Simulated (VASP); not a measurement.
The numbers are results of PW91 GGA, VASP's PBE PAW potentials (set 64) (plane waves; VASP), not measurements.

VASP input:

POSCAR:
```
HgS
1
    0.0000000000     2.9250000000     2.9250000000
    2.9250000000     0.0000000000     2.9250000000
    2.9250000000     2.9250000000     0.0000000000
Hg S
1 1
Direct
  0.0000000000   0.0000000000   0.0000000000
  0.2500000000   0.2500000000   0.2500000000
```

INCAR:
```
ENCUT=520
LASPH=T
IBRION=2
LMAXMIX=6   # l cut-off of mixed one-centre charges
SIGMA=0.05
GGA=91   # PW91
NELM=100
ALGO=Normal   # blocked Davidson
LCHARG=F
ISMEAR=0   # Gaussian
EDIFF=1E-6
ISIF=3
EDIFFG=-0.01   # ionic stop
NSW=60   # most ionic steps
LREAL=F   # projection in real space or not
SYSTEM=HgS
LWAVE=F
PREC=Accurate
```

File KPOINTS:
```
Automatic mesh
0
Gamma
7 7 7
0 0 0
```

POTCAR, in this order: Hg S (PBE.64 set). Program: vasp_std.

The resulting files:

File OUTCAR:
```
 ion  position               nearest neighbor table
   1  0.000  0.000  0.000-   2 2.53   2 2.53   2 2.53   2 2.53
   2  0.250  0.250  0.250-   1 2.53   1 2.53   1 2.53   1 2.53
  LATTYP: Found a face centered cubic cell.
 ALAT       =     5.8500000000
 Subroutine PRICEL returns:
 Original cell was already a primitive cell.
 Subroutine GETGRP returns: Found 24 space group operations
The static configuration has the point symmetry T_d .
The dynamic configuration has the point symmetry T_d .
 Subroutine INISYM returns: Found 24 space group operations
 Subroutine IBZKPT returns following result:
 Found     20 irreducible k-points:

 Following reciprocal coordinates:
            Coordinates               Weight
  0.000000  0.000000  0.000000      1.000000
  0.142857  0.000000  0.000000      8.000000
  0.285714  0.000000  0.000000      8.000000
  0.428571  0.000000  0.000000      8.000000
  0.142857  0.142857  0.000000      6.000000
  0.285714  0.142857  0.000000     24.000000
  0.428571  0.142857  0.000000     24.000000
 -0.428571  0.142857  0.000000     24.000000
 -0.285714  0.142857  0.000000     24.000000
 -0.142857  0.142857  0.000000     12.000000
  0.285714  0.285714  0.000000      6.000000
  0.428571  0.285714  0.000000     24.000000
 -0.428571  0.285714  0.000000     24.000000
 -0.285714  0.285714  0.000000     12.000000
  0.428571  0.428571  0.000000      6.000000
 -0.428571  0.428571  0.000000     12.000000
  0.428571  0.285714  0.142857     24.000000
 -0.428571  0.285714  0.142857     48.000000
 -0.428571  0.428571  0.142857     24.000000
 -0.285714  0.428571  0.142857     24.000000
   k-points           NKPTS =     20   k-points in BZ     NKDIM =     20   number of bands    NBANDS=     13
   number of dos      NEDOS =    301   number of ions     NIONS =      2
   total plane-waves  NPLWV =  32768
   dimension x,y,z NGX =    32 NGY =   32 NGZ =   32
   dimension x,y,z NGXF=    64 NGYF=   64 NGZF=   64
   ions per type =               1   1
   PREC   = accura    normal or accurate (medium, high low for compatibility)
   ISTART =      0    job   : 0-new  1-cont  2-samecut
   ICHARG =      2    charge: 1-file 2-atom 10-const
   ISPIN  =      1    spin polarized calculation?
   LNONCOLLINEAR =      F non collinear calculations
   LSORBIT =      F    spin-orbit coupling
   INIWAV =      1    electr: 0-lowe 1-rand  2-diag
   ENCUT  =  520.0 eV  38.22 Ry    6.18 a.u.   7.69  7.69  7.69*2*pi/ulx,y,z
   NELM   =    100;   NELMIN=  2; NELMDL= -5     # of ELM steps
   EDIFF  = 0.1E-05   stopping-criterion for ELM
   LREAL  =      F    real-space projection
   NLSPLINE    = F    spline interpolate recip. space projectors
   LMAXMIX     =    6 max onsite mixed and CHGCAR
   VOSKOWN=      0    Vosko Wilk Nusair interpolation
   EDIFFG = -.1E-01   stopping-criterion for IOM
   NSW    =     60    number of steps for IOM
   NBLOCK =      1;   KBLOCK =     60    inner block; outer block
   IBRION =      2    ionic relax: 0-MD 1-quasi-New 2-CG
   NFREE  =      1    steps in history (QN), initial steepest desc. (CG)
   ISIF   =      3    stress and relaxation
   ISYM   =      2    0-nonsym 1-usesym 2-fastsym
   TEIN   =    0.0    initial temperature
   TEBEG  =    0.0;   TEEND  =   0.0 temperature during run
   SMASS  =  -3.00    Nose mass-parameter (am)
   PSTRESS=    0.0 pullay stress
   NELECT =      18.0000    total number of electrons
   EFERMI =   0.00;   METHOD = LEGACY
   ISMEAR =     0;   SIGMA  =   0.05  broadening in eV -4-tet -1-fermi 0-gaus
   IALGO  =     38    algorithm
   LDIAG  =      T    sub-space diagonalisation (order eigenvalues)
   IMIX   =      4    mixing-type and parameters
     AMIX     =   0.40;   BMIX     =  1.00
     AMIX_MAG =   1.60;   BMIX_MAG =  1.00
...
```

**OSZICAR**
```
       N       E                     dE             d eps       ncg     rms          rms(c)
DAV:   1     0.121073389541E+03    0.12107E+03   -0.89945E+03   520   0.127E+03
DAV:   2     0.291868614036E-01   -0.12104E+03   -0.11335E+03   580   0.290E+02
DAV:   3    -0.503100785515E+01   -0.50602E+01   -0.50377E+01   630   0.626E+01
DAV:   4    -0.507047714078E+01   -0.39469E-01   -0.39463E-01   580   0.570E+00
DAV:   5    -0.507108766652E+01   -0.61053E-03   -0.61052E-03   625   0.697E-01    0.107E+01
DAV:   6    -0.456200029235E+01    0.50909E+00   -0.11361E+00   770   0.172E+01    0.807E+00
DAV:   7    -0.455676972940E+01    0.52306E-02   -0.21769E-01   535   0.391E+00    0.387E+00
DAV:   8    -0.455445173073E+01    0.23180E-02   -0.25662E-02   565   0.241E+00    0.332E-01
DAV:   9    -0.455387580999E+01    0.57592E-03   -0.39369E-03   605   0.110E+00    0.113E-01
DAV:  10    -0.455389928733E+01   -0.23477E-04   -0.30825E-04   555   0.215E-01    0.705E-02
DAV:  11    -0.455390240206E+01   -0.31147E-05   -0.21355E-05   615   0.381E-02    0.715E-02
DAV:  12    -0.455390389454E+01   -0.14925E-05   -0.55654E-06   530   0.155E-02    0.503E-02
DAV:  13    -0.455391881990E+01   -0.14925E-04   -0.20405E-05   530   0.499E-02    0.501E-02
DAV:  14    -0.455391832410E+01    0.49580E-06   -0.88304E-07   415   0.971E-03
   1 F= -.45539183E+01 E0= -.45538059E+01  d E =-.455392E+01
       N       E                     dE             d eps       ncg     rms          rms(c)
DAV:   1    -0.626223344730E+01   -0.17083E+01   -0.36784E+01   530   0.808E+01    0.132E+01
DAV:   2    -0.482566345079E+01    0.14366E+01   -0.32478E+00   545   0.267E+01    0.499E+00
DAV:   3    -0.463830696885E+01    0.18736E+00   -0.40164E-01   565   0.736E+00    0.467E+00
DAV:   4    -0.460618947602E+01    0.32117E-01   -0.45471E-02   530   0.193E+00    0.131E+00
DAV:   5    -0.460378077097E+01    0.24087E-02   -0.55367E-03   605   0.977E-01    0.144E-01
DAV:   6    -0.460395331790E+01   -0.17255E-03   -0.97811E-04   535   0.326E-01    0.149E-01
DAV:   7    -0.460400007423E+01   -0.46756E-04   -0.48018E-05   575   0.607E-02    0.311E-02
DAV:   8    -0.460400208046E+01   -0.20062E-05   -0.24292E-05   575   0.680E-02    0.644E-03
DAV:   9    -0.460400290854E+01   -0.82807E-06   -0.88854E-07   436   0.768E-03
   2 F= -.46040029E+01 E0= -.46038905E+01  d E =-.500846E-01
       N       E                     dE             d eps       ncg     rms          rms(c)
DAV:   1    -0.473165200430E+01   -0.12765E+00   -0.25292E+00   530   0.203E+01    0.248E+00
DAV:   2    -0.462220492855E+01    0.10945E+00   -0.26581E-01   560   0.817E+00    0.878E-01
DAV:   3    -0.461105319352E+01    0.11152E-01   -0.39219E-02   530   0.215E+00    0.824E-01
DAV:   4    -0.461042555897E+01    0.62763E-03   -0.23234E-03   535   0.598E-01    0.119E-01
DAV:   5    -0.461031616148E+01    0.10940E-03   -0.68805E-04   625   0.413E-01    0.842E-02
DAV:   6    -0.461032673614E+01   -0.10575E-04   -0.80169E-05   565   0.116E-01    0.260E-02
DAV:   7    -0.461032852316E+01   -0.17870E-05   -0.10540E-06   453   0.132E-02    0.177E-02
DAV:   8    -0.461033103404E+01   -0.25109E-05   -0.26194E-06   534   0.169E-02    0.217E-03
DAV:   9    -0.461033110121E+01   -0.67178E-07   -0.91759E-08   295   0.268E-03
   3 F= -.46103311E+01 E0= -.46102187E+01  d E =-.564128E-01
```

File OUTCAR:
```
------------------------ aborting loop because EDIFF is reached ----------------------------------------
  FORCE on cell =-STRESS in cart. coord.  units (eV):
  Direction    XX          YY          ZZ          XY          YZ          ZX
  --------------------------------------------------------------------------------------
  Total       -0.0027405     -0.0027405     -0.0027405      0.0000000      0.0000000      0.0000000
  in kB       -0.0811338     -0.0811338     -0.0811338      0.0000000      0.0000000      0.0000000
  external PRESSURE =      -0.0811338 kB  Pullay stress =       0.0000000 kB
  volume of cell :       54.12
      direct lattice vectors                 reciprocal lattice vectors
     0.000000000  3.002166072  3.002166072    -0.166546416  0.166546416  0.166546416
     3.002166072 -0.000000000  3.002166072     0.166546416 -0.166546416  0.166546416
     3.002166072  3.002166072  0.000000000     0.166546416  0.166546416 -0.166546416
  FREE ENERGIE OF THE ION-ELECTRON SYSTEM (eV)
  ---------------------------------------------------
  free  energy   TOTEN  =        -4.6103311012 eV

  energy  without entropy=       -4.6101062270  energy(sigma->0) =       -4.61021866

 reached required accuracy - stopping structural energy minimisation
```
(Selected blocks of OUTCAR.)

CONTCAR:
```
HgS
   1.00000000000000
     0.0000000000000000    3.0021660721056502    3.0021660721056502
     3.0021660721056502   -0.0000000000000000    3.0021660721056502
     3.0021660721056502    3.0021660721056502    0.0000000000000000
  Hg              S
     1     1
Direct
     0.0000000000000000    0.0000000000000000    0.0000000000000000
     0.2500000000000000    0.2500000000000000    0.2500000000000000
```

Energy and stress use the plane-wave basis of the starting cell.

The compound is HgS in the zinc blende structure, metacinnabar; cinnabar is the stable form. This run relaxes it. Symmetry was kept, so distortions that lower it aren't found.
